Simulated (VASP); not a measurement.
OSZICAR of a VASP run on Ga31InAs32:

File OSZICAR:
```
       N       E                     dE             d eps       ncg     rms          rms(c)
DAV:   1    -0.305691430934E+03   -0.30569E+03   -0.22040E+01   324   0.125E+01    0.137E+01
DAV:   2    -0.305812924056E+03   -0.12149E+00   -0.51518E-01   360   0.110E+00    0.914E+00
DAV:   3    -0.305761687672E+03    0.51236E-01   -0.28527E-02   378   0.295E-01    0.535E+00
DAV:   4    -0.305742427120E+03    0.19261E-01   -0.13258E-02   387   0.189E-01    0.303E+00
DAV:   5    -0.305736364122E+03    0.60630E-02   -0.41513E-03   378   0.103E-01    0.170E+00
DAV:   6    -0.305734287300E+03    0.20768E-02   -0.92234E-04   369   0.543E-02    0.949E-01
DAV:   7    -0.305733565047E+03    0.72225E-03   -0.27142E-04   351   0.322E-02    0.524E-01
DAV:   8    -0.305733334176E+03    0.23087E-03   -0.10101E-04   360   0.201E-02    0.285E-01
DAV:   9    -0.305733268715E+03    0.65461E-04   -0.33591E-05   279   0.120E-02    0.154E-01
DAV:  10    -0.305733254373E+03    0.14342E-04   -0.12036E-05   198   0.755E-03    0.840E-02
DAV:  11    -0.305733254163E+03    0.21009E-06   -0.47794E-06   198   0.456E-03
   1 F= -.30573325E+03 E0= -.30573325E+03  d E =-.104061E-14
```

### Question
Which electronic solver shows in the log?

### Answer
It is blocked Davidson (ALGO = Normal, or the opening steps of other solvers). The INCAR had ALGO = Normal.

### Question
Can the final energy be trusted as converged?

### Answer
The calculation finished and met its thresholds. It stopped with EDIFF = 1E-5, NELM = 50 (HSE06 screened hybrid, plane waves, VASP's PBE PAW potentials (set 64)). The cell is charged, with a uniform compensating background. The supercell is sampled at Γ alone, which is coarse: total energies, pressure and levels can be off, energies of defects by several tenths of an eV.

The cell is a supercell with a defect, built from GaAs (zinc blende): In_Ga, charge -2. Indium has as many valence electrons as gallium, so the two added electrons fill the conduction-band edge and not a deep level of the defect. The cell's shape comes from a PBE relaxation. The run is not spin-polarised, so no state with unpaired spins was tried.
